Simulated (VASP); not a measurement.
Computed with LDA (Ceperley-Alder, Perdew-Zunger), VASP's LDA PAW potentials (set 64) (plane waves; VASP).

A VASP calculation is set up with these files.

INCAR:
```
NELM=100   ! most electronic steps
LWAVE=.False.
SYSTEM=InAs
ENCUT=500   ! plane-wave cut-off (eV)
EDIFFG=-0.01
ISMEAR=1   ! Methfessel-Paxton
LREAL=.False.   ! projection in real space or not
EDIFF=1E-6   ! SCF stop (eV)
LATTICE_CONSTRAINTS=.FALSE. .FALSE. .TRUE.
LCHARG=.False.
PREC=Accurate
NSW=30   ! most ionic steps
IBRION=2   ! conjugate gradients
SIGMA=0.1   ! width (eV)
ALGO=Normal
ISIF=3   ! ions, shape and volume
LMAXMIX=4   ! l cut-off of mixed one-centre charges
LASPH=.True.   ! aspherical one-centre terms
```

### KPOINTS
```
Automatic mesh
0
Gamma
5 7 7
0 0 0
```

### POSCAR
```
InAs
1.0
  5.9567789856   0.0000000000   0.0000000000
  0.0000000000   4.2698146786   0.0000000000
  0.0000000000   0.0000000000   4.2868939373
In As
2 2
Cartesian
  5.9567789856   0.0000000000   0.0000000000
  2.9783894928   2.1349073393   2.1434469687
  1.4891947464   0.0000000000   2.1434469687
  4.4675842392   2.1349073393   0.0000000000
```

POTCAR, in this order: In_d As (LDA.64 set). Program: vasp_std.

The resulting files:

### OSZICAR
```
       N       E                     dE             d eps       ncg     rms          rms(c)
DAV:   1     0.291927215845E+03    0.29193E+03   -0.16355E+04  2112   0.177E+03
DAV:   2     0.115313591851E+02   -0.28040E+03   -0.27575E+03  2148   0.411E+02
DAV:   3    -0.175053344361E+02   -0.29037E+02   -0.28586E+02  2606   0.150E+02
DAV:   4    -0.186324607083E+02   -0.11271E+01   -0.11253E+01  2508   0.319E+01
DAV:   5    -0.186896774661E+02   -0.57217E-01   -0.57212E-01  3268   0.638E+00    0.687E+00
DAV:   6    -0.181330231237E+02    0.55665E+00   -0.10939E+00  2916   0.155E+01    0.371E+00
DAV:   7    -0.180596247406E+02    0.73398E-01   -0.44648E-01  3252   0.471E+00    0.861E-01
DAV:   8    -0.180517953079E+02    0.78294E-02   -0.47224E-02  3192   0.284E+00    0.457E-01
DAV:   9    -0.180512577759E+02    0.53753E-03   -0.29374E-03  3294   0.717E-01    0.220E-01
DAV:  10    -0.180512468555E+02    0.10920E-04   -0.53168E-04  3274   0.291E-01    0.856E-02
DAV:  11    -0.180512383613E+02    0.84942E-05   -0.25083E-04  2890   0.245E-01    0.412E-02
DAV:  12    -0.180512344053E+02    0.39560E-05   -0.15555E-05  2228   0.357E-02    0.120E-02
DAV:  13    -0.180512343786E+02    0.26706E-07   -0.33738E-06  2162   0.113E-02
   1 F= -.18051234E+02 E0= -.18051232E+02  d E =-.180512E+02
       N       E                     dE             d eps       ncg     rms          rms(c)
DAV:   1    -0.180512282351E+02    0.61701E-05   -0.31263E-02  2358   0.112E+00    0.707E-02
DAV:   2    -0.180513669667E+02   -0.13873E-03   -0.15271E-03  3130   0.348E-01    0.265E-02
DAV:   3    -0.180513605440E+02    0.64227E-05   -0.24679E-05  2644   0.665E-02    0.183E-02
DAV:   4    -0.180513576774E+02    0.28666E-05   -0.84112E-06  2530   0.487E-02    0.720E-03
DAV:   5    -0.180513576316E+02    0.45758E-07   -0.11174E-06  1296   0.108E-02
   2 F= -.18051358E+02 E0= -.18051354E+02  d E =-.123253E-03
       N       E                     dE             d eps       ncg     rms          rms(c)
DAV:   1    -0.180513565803E+02    0.10971E-05   -0.93472E-04  2382   0.194E-01    0.120E-02
DAV:   2    -0.180513607186E+02   -0.41383E-05   -0.45406E-05  3126   0.600E-02    0.458E-03
DAV:   3    -0.180513605174E+02    0.20121E-06   -0.54064E-07  1260   0.114E-02
   3 F= -.18051361E+02 E0= -.18051357E+02  d E =-.126139E-03
       N       E                     dE             d eps       ncg     rms          rms(c)
DAV:   1    -0.180516412257E+02   -0.28051E-03   -0.10101E-02  2606   0.136E+00    0.992E-02
DAV:   2    -0.180514523187E+02    0.18891E-03   -0.72744E-04  2654   0.450E-01    0.417E-02
DAV:   3    -0.180514043596E+02    0.47959E-04   -0.16180E-04  2918   0.204E-01    0.167E-02
DAV:   4    -0.180514029622E+02    0.13974E-05   -0.20128E-05  2778   0.448E-02    0.940E-03
DAV:   5    -0.180514023224E+02    0.63983E-06   -0.68847E-07  1210   0.172E-02
   4 F= -.18051402E+02 E0= -.18051400E+02  d E =-.418050E-04
```

### OUTCAR
```
------------------------ aborting loop because EDIFF is reached ----------------------------------------
  FORCE on cell =-STRESS in cart. coord.  units (eV):
  Direction    XX          YY          ZZ          XY          YZ          ZX
  --------------------------------------------------------------------------------------
  Total        0.4485532      0.2500337      0.0333068      0.0000000      0.0000000      0.0000000
  in kB        6.5879423      3.6722680      0.4891808      0.0000000      0.0000000      0.0000000
  external PRESSURE =       3.5831304 kB  Pullay stress =       0.0000000 kB
  volume of cell :      109.09
      direct lattice vectors                 reciprocal lattice vectors
     5.956778986  0.000000000  0.000000000     0.167875962  0.000000000  0.000000000
     0.000000000  4.269814679  0.000000000     0.000000000  0.234202202  0.000000000
     0.000000000  0.000000000  4.288981775     0.000000000  0.000000000  0.233155572
  FREE ENERGIE OF THE ION-ELECTRON SYSTEM (eV)
  ---------------------------------------------------
  free  energy   TOTEN  =       -18.0514023224 eV

  energy  without entropy=      -18.0513949262  energy(sigma->0) =      -18.05139986

 reached required accuracy - stopping structural energy minimisation
```
(Selected blocks of OUTCAR.)

**CONTCAR**
```
InAs
   1.00000000000000
     5.9567789855999997    0.0000000000000000    0.0000000000000000
     0.0000000000000000    4.2698146786000004    0.0000000000000000
     0.0000000000000000    0.0000000000000000    4.2889817748354258
  In              As
     2     2
Direct
     0.0003970515282408    0.0000000000000000    0.0000000000000000
     0.5003970515282409    0.5000000000000000    0.5000000000000000
     0.2496029484717592    0.0000000000000000    0.5000000000000000
     0.7496029484717591    0.5000000000000000    1.0000000000000000
```

OUTCAR:
```
 val. band max:        4.4662617722   @ k =   0.0000   0.0000   0.0000

 cond. band min:       4.5255484067   @ k =   0.0000   0.0000   0.0000


 Fermi energy:         4.4934192316

 k-point     1 :       0.0000    0.0000    0.0000
  band No.  band energies     occupation
      1     -10.1083      2.00000
      2      -9.9116      2.00000
      3      -9.9113      2.00000
      4      -9.9062      2.00000
      5      -9.8241      2.00000
      6      -9.8227      2.00000
      7      -9.8208      2.00000
      8      -9.7765      2.00000
      9      -9.7747      2.00000
     10      -9.7488      2.00000
     11      -7.5250      2.00000
     12      -5.4098      2.00000
     13      -1.4370      2.00000
     14       2.0032      2.00000
     15       2.0491      2.00000
     16       4.1481      2.00001
     17       4.4364      1.81244
     18       4.4663      1.44140
     19       4.5255      0.48607
     20       5.8215     -0.00000
     21       6.3420     -0.00000
     22       8.2864      0.00000

 k-point     2 :       0.2000    0.0000    0.0000
  band No.  band energies     occupation
      1     -10.0925      2.00000
      2      -9.9306      2.00000
      3      -9.9036      2.00000
      4      -9.9032      2.00000
      5      -9.8328      2.00000
      6      -9.8315      2.00000
      7      -9.8161      2.00000
      8      -9.7800      2.00000
      9      -9.7722      2.00000
     10      -9.7512      2.00000
     11      -7.3792      2.00000
     12      -5.7253      2.00000
     13      -0.9748      2.00000
     14       2.1614      2.00000
     15       2.2067      2.00000
     16       2.8333      2.00000
     17       4.0522      2.00000
     18       4.0864      2.00000
     19       5.8338     -0.00000
     20       5.9081     -0.00000
     21       6.5973      0.00000
     22       7.7679      0.00000

 k-point     3 :       0.4000    0.0000    0.0000
  band No.  band energies     occupation
      1     -10.0486      2.00000
...
```

Unless said otherwise, spin-orbit coupling is left out, though it shifts the bands of the heavy elements here.

The compound is InAs in the zinc blende structure. This cell stands for a (110) film, without vacuum, held at an in-plane strain of -1 % along the first axis and +0 % along the second; the third relaxes. The strains are counted from a cell slightly off cubic (its first axis is a little shorter than √2 times the second), so against truly cubic InAs they differ somewhat. The band edges printed in OUTCAR aren't a reliable gap: they are read on a coarse k-mesh, and LDA is known to close the gap of InAs, which is really a semiconductor. Three levels at Γ are partly filled because they lie within the smearing width (0.1 eV) of the Fermi energy, which alone doesn't show that the cell is a metal. Symmetry was kept, so distortions that lower it aren't found.
